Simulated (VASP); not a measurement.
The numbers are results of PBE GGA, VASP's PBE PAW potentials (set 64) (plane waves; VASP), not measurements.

Input for VASP

**KPOINTS**
```
K-points
0
Gamma
7 7 7
```

INCAR:
```
# general
SYSTEM =TiN
PREC   =Accurate
ENCUT  =400
LREAL  =F
LASPH  =T

# electronic loop
EDIFF  =1E-6
NELM   =100
ALGO   =Normal
LMAXMIX=4

# smearing
ISMEAR =-1
SIGMA  =0.03

# functional
GGA    =PE

# ions
ISIF   =2

# output
LWAVE  =F
LCHARG =F
```

### POSCAR
```
TiN
4.20520
  0.0000000000   0.5000000000   0.5000000000
  0.5000000000   0.0000000000   0.5000000000
  0.5000000000   0.5000000000   0.0000000000
Ti N
1 1
Cart
  0.0000000000   0.0000000000   0.0000000000
  0.5000000000   0.5000000000   0.5000000000
```

POTCAR, in this order: Ti_sv N (PBE.64 set). Program: vasp_std.

Output

OUTCAR:
```
 ion  position               nearest neighbor table
   1  0.000  0.000  0.000-   2 2.10   2 2.10   2 2.10   2 2.10   2 2.10   2 2.10
   2  0.500  0.500  0.500-   1 2.10   1 2.10   1 2.10   1 2.10   1 2.10   1 2.10
  LATTYP: Found a face centered cubic cell.
 ALAT       =     4.2052000000
 Subroutine PRICEL returns:
 Original cell was already a primitive cell.
 Subroutine GETGRP returns: Found 48 space group operations
The static configuration has the point symmetry O_h .
The dynamic configuration has the point symmetry O_h .
 Subroutine INISYM returns: Found 48 space group operations
 Subroutine IBZKPT returns following result:
 Found     20 irreducible k-points:

 Following reciprocal coordinates:
            Coordinates               Weight
  0.000000  0.000000  0.000000      1.000000
  0.142857  0.000000  0.000000      8.000000
  0.285714  0.000000  0.000000      8.000000
  0.428571  0.000000  0.000000      8.000000
  0.142857  0.142857  0.000000      6.000000
  0.285714  0.142857  0.000000     24.000000
  0.428571  0.142857  0.000000     24.000000
 -0.428571  0.142857  0.000000     24.000000
 -0.285714  0.142857  0.000000     24.000000
...
```

File OSZICAR:
```
       N       E                     dE             d eps       ncg     rms          rms(c)
DAV:   1     0.130645962985E+03    0.13065E+03   -0.77028E+03   480   0.142E+03
DAV:   2    -0.145489404418E+02   -0.14519E+03   -0.13896E+03   528   0.394E+02
DAV:   3    -0.242600627215E+02   -0.97111E+01   -0.95852E+01   596   0.105E+02
DAV:   4    -0.246878644801E+02   -0.42780E+00   -0.42668E+00   656   0.213E+01
DAV:   5    -0.246962325632E+02   -0.83681E-02   -0.83675E-02   644   0.260E+00    0.190E+01
DAV:   6    -0.199016183778E+02    0.47946E+01   -0.30715E+01   564   0.710E+01    0.682E+00
DAV:   7    -0.196336265833E+02    0.26799E+00   -0.29118E+00   556   0.223E+01    0.510E+00
DAV:   8    -0.196837548398E+02   -0.50128E-01   -0.84115E-01   548   0.133E+01    0.361E+00
DAV:   9    -0.196125627187E+02    0.71192E-01   -0.18808E-01   520   0.684E+00    0.100E+00
DAV:  10    -0.196106964373E+02    0.18663E-02   -0.64984E-02   508   0.383E+00    0.635E-01
DAV:  11    -0.196086612002E+02    0.20352E-02   -0.89588E-03   520   0.142E+00    0.106E-01
DAV:  12    -0.196086242594E+02    0.36941E-04   -0.73039E-04   704   0.396E-01    0.350E-02
DAV:  13    -0.196086238830E+02    0.37639E-06   -0.75731E-05   588   0.123E-01    0.111E-02
DAV:  14    -0.196086244703E+02   -0.58727E-06   -0.38367E-06   512   0.207E-02
   1 F= -.19608624E+02 E0= -.19606583E+02  d E =-.408386E-02
```

OUTCAR:
```
------------------------ aborting loop because EDIFF is reached ----------------------------------------
  FORCE on cell =-STRESS in cart. coord.  units (eV):
  Direction    XX          YY          ZZ          XY          YZ          ZX
  --------------------------------------------------------------------------------------
  Total        0.5270285      0.5270285      0.5270285      0.0000000      0.0000000      0.0000000
  in kB       45.4197460     45.4197460     45.4197460      0.0000000      0.0000000      0.0000000
  external PRESSURE =      45.4197460 kB  Pullay stress =       0.0000000 kB
  volume of cell :       18.59
      direct lattice vectors                 reciprocal lattice vectors
     0.000000000  2.102600000  2.102600000    -0.237800818  0.237800818  0.237800818
     2.102600000  0.000000000  2.102600000     0.237800818 -0.237800818  0.237800818
     2.102600000  2.102600000  0.000000000     0.237800818  0.237800818 -0.237800818
 POSITION                                       TOTAL-FORCE (eV/Angst)
 -----------------------------------------------------------------------------------
      0.00000      0.00000      0.00000         0.000000      0.000000      0.000000
      2.10260      2.10260      2.10260        -0.000000     -0.000000     -0.000000
 -----------------------------------------------------------------------------------
    total drift:                                0.000000     -0.000000      0.000000
  FREE ENERGIE OF THE ION-ELECTRON SYSTEM (eV)
  ---------------------------------------------------
  free  energy   TOTEN  =       -19.6086244703 eV

  energy  without entropy=      -19.6045406117  energy(sigma->0) =      -19.60658254
```
(Selected blocks of OUTCAR.)

At this cut-off the stress carries a Pulay error, which pulls relaxed volumes low.

The structure comes from a computed database's TiN entry; how it stands against other phases isn't given here. The cell was not relaxed at this level. The k-mesh is coarse (spacing up to 0.37 per Å, 2π included), so the numbers may not be converged in it. The run is one of a series of settings (SIGMA = 0.03, KPOINTS 7×7×7 Γ-centred mesh against the base run), some of them coarse on purpose. The electron count is odd and the run is not spin-polarised, which forces a metal.
